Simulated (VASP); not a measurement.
Level of theory: PBE GGA with D3 dispersion (Becke-Johnson damping), VASP's PBE PAW potentials (set 64) (plane waves; VASP).

VASP input:

### POSCAR
```
SnS2 monolayer
1
    3.5935869041     0.0000000000     0.0000000000
   -1.7967934521     3.1121378393     0.0000000000
    0.0000000000     0.0000000000    18.7754687444
S Sn
2 1
Direct
  0.6666670000   0.3333330000   0.4210207179
  0.3333330000   0.6666670000   0.5789792821
  0.0000000000   0.0000000000   0.5000000000
```

INCAR:
```
# general
SYSTEM =SnS2 monolayer
PREC   =Accurate
ENCUT  =400   # plane-wave cut-off (eV)
LREAL  =.False.   # projection in real space or not
LASPH  =.True.   # aspherical one-centre terms

# electronic loop
EDIFF  =1E-6   # SCF stop (eV)
NELM   =100
ALGO   =Normal
LMAXMIX=4   # l cut-off of mixed one-centre charges

# smearing
ISMEAR =0   # Gaussian
SIGMA  =0.05   # width (eV)

# functional
GGA    =PE   # PBE
IVDW   =12   # D3, Becke-Johnson

# ions
IBRION =2   # conjugate gradients
NSW    =30
ISIF   =2   # forces and stress, cell fixed
EDIFFG =-0.02

# output
LWAVE  =.False.
LCHARG =.False.
```

File KPOINTS:
```
kpoints
0
G
 12 12 1
```

POTCAR, in this order: S Sn_d (PBE.64 set). Program: vasp_std.

The resulting files:

### OSZICAR
```
       N       E                     dE             d eps       ncg     rms          rms(c)
DAV:   1     0.181637599942E+03    0.18164E+03   -0.10630E+04   734   0.110E+03
DAV:   2     0.602060277834E+01   -0.17562E+03   -0.17227E+03   839   0.258E+02
DAV:   3    -0.131926634713E+02   -0.19213E+02   -0.19183E+02   811   0.105E+02
DAV:   4    -0.136553096028E+02   -0.46265E+00   -0.46246E+00   927   0.190E+01
DAV:   5    -0.136661164769E+02   -0.10807E-01   -0.10806E-01  1010   0.262E+00    0.904E+00
DAV:   6    -0.131782391275E+02    0.48788E+00   -0.11902E+00   976   0.126E+01    0.651E+00
DAV:   7    -0.131598665556E+02    0.18373E-01   -0.53154E-01   884   0.537E+00    0.890E-01
DAV:   8    -0.131446883888E+02    0.15178E-01   -0.92428E-02   890   0.329E+00    0.710E-01
DAV:   9    -0.131451023846E+02   -0.41400E-03   -0.49420E-03   892   0.510E-01    0.193E-01
DAV:  10    -0.131451002330E+02    0.21516E-05   -0.65873E-04   980   0.298E-01    0.111E-01
DAV:  11    -0.131451460788E+02   -0.45846E-04   -0.15333E-04   867   0.862E-02    0.359E-02
DAV:  12    -0.131451712969E+02   -0.25218E-04   -0.12202E-05   995   0.294E-02    0.216E-02
DAV:  13    -0.131452353085E+02   -0.64012E-04   -0.18145E-05   723   0.323E-02    0.121E-02
DAV:  14    -0.131452629361E+02   -0.27628E-04   -0.30128E-06   780   0.113E-02    0.699E-03
DAV:  15    -0.131453155300E+02   -0.52594E-04   -0.14353E-05   737   0.201E-02    0.974E-03
DAV:  16    -0.131453164074E+02   -0.87743E-06   -0.54830E-07   772   0.969E-03
   1 F= -.13872295E+02 E0= -.13872295E+02  d E =-.138723E+02
       N       E                     dE             d eps       ncg     rms          rms(c)
DAV:   1    -0.131515045278E+02   -0.61890E-02   -0.44818E-01   646   0.308E+00    0.244E-01
DAV:   2    -0.131536247520E+02   -0.21202E-02   -0.24649E-02   880   0.899E-01    0.111E-01
DAV:   3    -0.131535343794E+02    0.90373E-04   -0.38793E-04   849   0.148E-01    0.892E-02
DAV:   4    -0.131535171047E+02    0.17275E-04   -0.14827E-04   888   0.688E-02    0.417E-02
DAV:   5    -0.131535218119E+02   -0.47072E-05   -0.20736E-05   895   0.283E-02    0.167E-02
DAV:   6    -0.131535220983E+02   -0.28645E-06   -0.11272E-06   729   0.118E-02
   2 F= -.13878287E+02 E0= -.13878287E+02  d E =-.599129E-02
       N       E                     dE             d eps       ncg     rms          rms(c)
DAV:   1    -0.131553955641E+02   -0.18738E-02   -0.23964E-01   646   0.224E+00    0.183E-01
DAV:   2    -0.131565218253E+02   -0.11263E-02   -0.13106E-02   849   0.655E-01    0.775E-02
DAV:   3    -0.131564739774E+02    0.47848E-04   -0.21549E-04   845   0.111E-01    0.619E-02
DAV:   4    -0.131564632297E+02    0.10748E-04   -0.84876E-05   861   0.516E-02    0.279E-02
DAV:   5    -0.131564643029E+02   -0.10732E-05   -0.10701E-05   893   0.213E-02    0.124E-02
DAV:   6    -0.131564642873E+02    0.15529E-07   -0.45118E-07   581   0.667E-03
   3 F= -.13879608E+02 E0= -.13879608E+02  d E =-.731245E-02
```

### OUTCAR
```
------------------------ aborting loop because EDIFF is reached ----------------------------------------
 Edisp (eV)   -0.72314
  FORCE on cell =-STRESS in cart. coord.  units (eV):
  Direction    XX          YY          ZZ          XY          YZ          ZX
  --------------------------------------------------------------------------------------
  Total       1.30028     1.30028    -0.00724    -0.00000     0.00000    -0.00000
  in kB       9.92135     9.92136    -0.05526    -0.00000     0.00000    -0.00000
  external pressure =        6.60 kB  Pullay stress =        0.00 kB
  volume of cell :      209.98
      direct lattice vectors                 reciprocal lattice vectors
     3.593586904  0.000000000  0.000000000     0.278273499  0.160661264  0.000000000
    -1.796793452  3.112137839  0.000000000     0.000000000  0.321322529  0.000000000
     0.000000000  0.000000000 18.775468744     0.000000000  0.000000000  0.053260987
 POSITION                                       TOTAL-FORCE (eV/Angst)
 -----------------------------------------------------------------------------------
      1.79680      1.03738      7.88021        -0.000000      0.000000     -0.003083
     -0.00000      2.07476     10.89526         0.000000     -0.000000      0.003083
      0.00000      0.00000      9.38773        -0.000000      0.000000      0.000000
 -----------------------------------------------------------------------------------
    total drift:                                0.000000      0.000000      0.000000
  FREE ENERGIE OF THE ION-ELECTRON SYSTEM (eV)
  ---------------------------------------------------
  free  energy   TOTEN  =       -13.8796077564 eV

  energy  without entropy=      -13.8796077564  energy(sigma->0) =      -13.87960776

 reached required accuracy - stopping structural energy minimisation
```
(Selected blocks of OUTCAR.)

**CONTCAR**
```
SnS2 monolayer
   1.00000000000000
     3.5935869040999999    0.0000000000000000    0.0000000000000000
    -1.7967934521000000    3.1121378392999999    0.0000000000000000
     0.0000000000000000    0.0000000000000000   18.7754687444000012
  S               Sn
     2     1
Direct
     0.6666669999999968    0.3333330000000032    0.4197079138981698
     0.3333330000000032    0.6666669999999968    0.5802920861018303
     0.0000000000000000    0.0000000000000000    0.5000000000000000
```

The cell holds a wide vacuum, so values per volume refer to the whole cell.

The cell is a sheet with vacuum, built from a generated structure.
